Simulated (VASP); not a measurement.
# MnAu (P1) in VASP: single point with PBE

Aim: the single point of MnAu with PBE.

Everything below comes from runs of VASP 6.6.1. Logs are shortened: lines on timing, memory, paths and dates and some standing lists are left out, and cuts for length are marked.

## (1) The cell of the first run

The typed cell holds 4 atoms: a = 4.166 Å, b = 4.137 Å, c = 7.013 Å, α = 89.15°, β = 91.79°, γ = 117.60°.

## (2) Single point, PBE, collinear spin, antiferromagnetic start

The input, INCAR:

```
ALGO = Normal
EDIFF = 1E-6
ENCUT = 500
GGA = PE
GGA_COMPAT = F
ISIF = 2
ISMEAR = -1
ISPIN = 2
LASPH = T
LCHARG = T
LELF = T
LMAXMIX = 4
LORBIT = 11
LREAL = F
LVHAR = T
LWAVE = F
MAGMOM = 1 -1 5 -5
NBANDS = 36
NELM = 200
PREC = Accurate
SIGMA = 0.15
```

The input, KPOINTS:

```
Automatic mesh
0
Gamma
  2 2 1
  0.5 0.5 0
```

The input, POSCAR:

```
MnAu
1.0
    4.1645120000      0.0953830000     -0.0661280000
   -1.9996520000      3.6210120000      0.0317950000
   -0.1079860000     -0.0023930000      7.0119290000
Au Mn
2 2
Direct
    0.8267790000      1.5093560000      0.2460770000
    1.2143660000      1.2533020000      0.7738830000
    0.7549400000      1.4872160000      0.6136210000
    1.1585300000      1.2298350000      1.1260650000
```

Potentials or basis: VASP PAW PBE potentials, release 64 (Au, Mn_pv).

Launch:

```bash
> cat potpaw_PBE.64/Au/POTCAR potpaw_PBE.64/Mn_pv/POTCAR > POTCAR
> mpirun -np 1 vasp_std > vasp.out
```

OUTCAR:

```text
EDIFF = 1E-6
   ENCUT = 500
   GGA = PE
   ISIF = 2
   ISMEAR = -1
   ISPIN = 2
   LASPH = T
   LORBIT = 11
   LREAL = F
   NELM = 200
   PREC = Accurate

 ion  position               nearest neighbor table
   1  0.827  0.509  0.246-   4 2.35   4 2.59   3 2.60   4 2.77
   2  0.214  0.253  0.774-   3 2.32   4 2.48   3 2.72   3 3.05
   3  0.755  0.487  0.614-   2 2.32   1 2.60   2 2.72   2 3.05
   4  0.159  0.230  0.126-   1 2.35   2 2.48   1 2.59   1 2.77

  LATTYP: Found a triclinic cell.
 ALAT       =    10.8507693748
 B/A-ratio  =     0.9921731230
 C/A-ratio  =     0.9321456222
 COS(alpha) =     0.0048586078
 COS(beta)  =     0.7043845424
 COS(gamma) =     0.7074266250

  Lattice vectors:

 A1 = (   8.1638160000,  -7.1466410000,  -0.1297180000)
 A2 = (   3.8913180000,  -7.2444170000,   6.9483390000)
 A3 = (   6.2721500000,  -3.5232360000,  -7.1098520000)

Analysis of symmetry for initial positions (statically):
=====================================================================
 Subroutine PRICEL returns:
 Original cell was already a primitive cell.

 Routine SETGRP: Setting up the symmetry group for a
 triclinic supercell.

 Subroutine GETGRP returns: Found  1 space group operations
 (whereof  1 operations were pure point group operations)
 out of a pool of  2 trial point group operations.

The static configuration has the point symmetry C_1 .

Analysis of symmetry for dynamics (positions and initial velocities):
=====================================================================
 Subroutine PRICEL returns:
 Original cell was already a primitive cell.

 Routine SETGRP: Setting up the symmetry group for a
 triclinic supercell.

 Subroutine GETGRP returns: Found  1 space group operations
 (whereof  1 operations were pure point group operations)
 out of a pool of  2 trial point group operations.

The dynamic configuration has the point symmetry C_1 .

Analysis of structural, dynamic, and magnetic symmetry:
=====================================================================
 Subroutine PRICEL returns:
 Original cell was already a primitive cell.

 Routine SETGRP: Setting up the symmetry group for a
 triclinic supercell.

[... 106 lines left out ...]
  volume/ion in A,a.u.               =      26.76       180.60
  Fermi-wavevector in a.u.,A,eV,Ry     =   1.253027  2.367878 21.362204  1.570078
  Thomas-Fermi vector in A             =   2.386900
   LORBIT       =     11    0 simple, 1 ext, 2 COOP (PROOUT), +10 PAW based schemes
   GGA     = PE    functional components
   LHFCALC =     F    Hartree Fock is set to
   AEXX    =    0.0000 exact exchange contribution
   IVDW    =     0    specifies the selected vdW correction
   LEPSILON=     F    determine dielectric tensor
   LRPA    =     F    only Hartree local field effects (RPA)
 spin polarized calculation
  energy-cutoff  :      500.00
  volume of cell :      107.05
 maximum number of plane-waves:      2719
 NGX is ok and might be reduce to    30
   NGX = 15   NGY = 15   NGZ = 25

 number of electron      48.0000015 magnetization       0.3411345

 Free energy of the ion-electron system (eV)
  ---------------------------------------------------
  ext. energy  EPLUGINS =         0.00000000
  ---------------------------------------------------
  free energy    TOTEN  =       -20.35484333 eV

  energy without entropy =      -20.08395208  energy(sigma->0) =      -20.21939771

 E-fermi :   3.8068     XC(G=0):  -9.3524

 val. band max:        3.6525022921   @ k =   0.2500   0.2500   0.0000
 cond. band min:       3.8582865336   @ k =   0.2500   0.2500   0.0000
 fundamental gap:      0.2057842415
 Fermi energy:         3.8067963706

 spin component 1

 k-point     1 :       0.2500    0.2500    0.0000
  band No.  band energies     occupation
      1     -47.0068      1.00000
      2     -46.9673      1.00000
      3     -46.9072      1.00000
      4     -42.4487      1.00000
      5     -42.3943      1.00000
      6     -42.3533      1.00000
[... 67 lines left out ...]
     35      10.7005      0.00000
     36      12.4872      0.00000
 Fermi energy:         3.8067963706

 spin component 2

 k-point     1 :       0.2500    0.2500    0.0000
  band No.  band energies     occupation
      1     -46.6990      1.00000
      2     -46.6604      1.00000
      3     -46.5947      1.00000
      4     -42.5729      1.00000
      5     -42.5369      1.00000
      6     -42.4892      1.00000
[... 67 lines left out ...]
     35      10.8413      0.00000
     36      12.5484      0.00000

------------------------ aborting loop because EDIFF is reached ----------------------------------------

  FORCE on cell =-STRESS in cart. coord.  units (eV):
  Direction    XX          YY          ZZ          XY          YZ          ZX
  --------------------------------------------------------------------------------------
  -------------------------------------------------------------------------------------
  Total        2.3281268     -3.5348327      6.5176459      0.8971681     -0.8095922     -3.3080619
  in kB       34.8444173    -52.9048443     97.5477688     13.4276625    -12.1169381    -49.5108296
  external PRESSURE =      26.4957806 kB  Pullay stress =       0.0000000 kB

 VOLUME and BASIS-vectors are now :
 -----------------------------------------------------------------------------
  energy-cutoff  :      500.00
  volume of cell :      107.05
      direct lattice vectors                 reciprocal lattice vectors
     4.164512000  0.095383000 -0.066128000     0.237183663  0.130948814  0.003697396
    -1.999652000  3.621012000  0.031795000    -0.006246284  0.272716496 -0.000003123
    -0.107986000 -0.002393000  7.011929000     0.002265152 -0.000001660  0.142648992

 POSITION                                       TOTAL-FORCE (eV/Angst)
 -----------------------------------------------------------------------------------
      2.39802      1.92266      1.68700        -1.228562      1.224434      0.800823
      0.30265      0.93580      5.42029        -1.738020     -1.309259      0.398904
      2.10343      1.83476      4.26824         1.824519      1.221378     -1.034843
      0.18700      0.84705      0.88078         1.142063     -1.136553     -0.164885
 -----------------------------------------------------------------------------------
    total drift:                                0.000024      0.000476     -0.000420

  FREE ENERGIE OF THE ION-ELECTRON SYSTEM (eV)
  ---------------------------------------------------
  free  energy   TOTEN  =       -20.3548433302 eV

  energy  without entropy=      -20.0839520840  energy(sigma->0) =      -20.21939771

 total charge

# of ion       s       p       d       tot
------------------------------------------
    1        0.811   0.243   8.689   9.743
    2        0.820   0.226   8.695   9.741
    3        0.318   6.157   4.916  11.391
    4        0.320   6.182   4.956  11.458
--------------------------------------------------
tot          2.269  12.809  27.256  42.333

 magnetization (x)

# of ion       s       p       d       tot
------------------------------------------
    1        0.029   0.009  -0.066  -0.027
    2       -0.017   0.004   0.066   0.052
    3        0.065   0.026   4.094   4.185
    4       -0.037  -0.020  -3.950  -4.007
--------------------------------------------------
tot          0.040   0.019   0.144   0.203
```

OSZICAR:

```text
N       E                     dE             d eps       ncg     rms          rms(c)
DAV:   1     0.419788110909E+03    0.41979E+03   -0.25233E+04   312   0.134E+03
DAV:   2    -0.216497566718E+01   -0.42195E+03   -0.39664E+03   296   0.362E+02
DAV:   3    -0.211441249731E+02   -0.18979E+02   -0.18486E+02   316   0.896E+01
DAV:   4    -0.213936958203E+02   -0.24957E+00   -0.24921E+00   320   0.101E+01
DAV:   5    -0.213989445897E+02   -0.52488E-02   -0.52486E-02   308   0.151E+00    0.154E+01
DAV:   6    -0.205128208530E+02    0.88612E+00   -0.90132E+00   308   0.304E+01    0.123E+01
DAV:   7    -0.204096285515E+02    0.10319E+00   -0.29342E+00   304   0.252E+01    0.688E+00
DAV:   8    -0.203996242432E+02    0.10004E-01   -0.52516E-01   320   0.718E+00    0.458E+00
DAV:   9    -0.203804377796E+02    0.19186E-01   -0.30419E-01   312   0.675E+00    0.338E+00
DAV:  10    -0.203543491635E+02    0.26089E-01   -0.10378E-01   312   0.396E+00    0.943E-01
DAV:  11    -0.203545132673E+02   -0.16410E-03   -0.14013E-02   304   0.129E+00    0.180E-01
DAV:  12    -0.203547712719E+02   -0.25800E-03   -0.13780E-03   308   0.251E-01    0.110E-01
DAV:  13    -0.203548272625E+02   -0.55991E-04   -0.12607E-04   312   0.827E-02    0.574E-02
DAV:  14    -0.203548410010E+02   -0.13738E-04   -0.38864E-05   320   0.546E-02    0.167E-02
DAV:  15    -0.203548427104E+02   -0.17094E-05   -0.85082E-06   308   0.212E-02    0.608E-03
DAV:  16    -0.203548433302E+02   -0.61975E-06   -0.10407E-06   244   0.819E-03
   1 F= -.20354843E+02 E0= -.20219398E+02  d E =-.270891E+00  mag=     0.3412
```

stdout:

```text
POSCAR found type information on POSCAR AuMn
 POSCAR found :  2 types and       4 ions
 scaLAPACK will be used
 LDA part: xc-table for (Slater+PW92), standard interpolation
 POSCAR, INCAR and KPOINTS ok, starting setup
 FFT: planning ... GRIDC
 FFT: planning ... GRID_SOFT
 FFT: planning ... GRID
 WAVECAR not read
 entering main loop
```

Wall time 17 s (1 thread of Intel Xeon 6975P-C (Granite Rapids), shared host); peak memory 0.24 GiB.

Results:

| Quantity | Value |
| --- | --- |
| Free energy | -20.3548 eV |
| Pressure | 2.6 GPa |
| Largest force | 2.427 eV/Å |
| Net moment | 0.34 μB per cell |
| Site moments | Au -0.03, +0.05; Mn +4.18, -4.01 μB |
| Valence electrons inside the program's atomic spheres | Au 9.74; Mn 11.39, 11.46 |

Forces in eV/Å, atoms in the order of the input:
```
Au  -1.229  1.224  0.801
Au  -1.738 -1.309  0.399
Mn   1.825  1.221 -1.035
Mn   1.142 -1.137 -0.165
```

Stress tensor (GPa, compression positive):
```
 3.48  1.34 -4.95
 1.34 -5.29 -1.21
-4.95 -1.21  9.75
```

Caveat: the k points lie up to 0.90 Å⁻¹ apart; spin-orbit coupling is left out, which moves the levels of the heavy elements; forces of over 1 eV/Å act on the atoms, so gaps and moduli don't describe the material at rest.
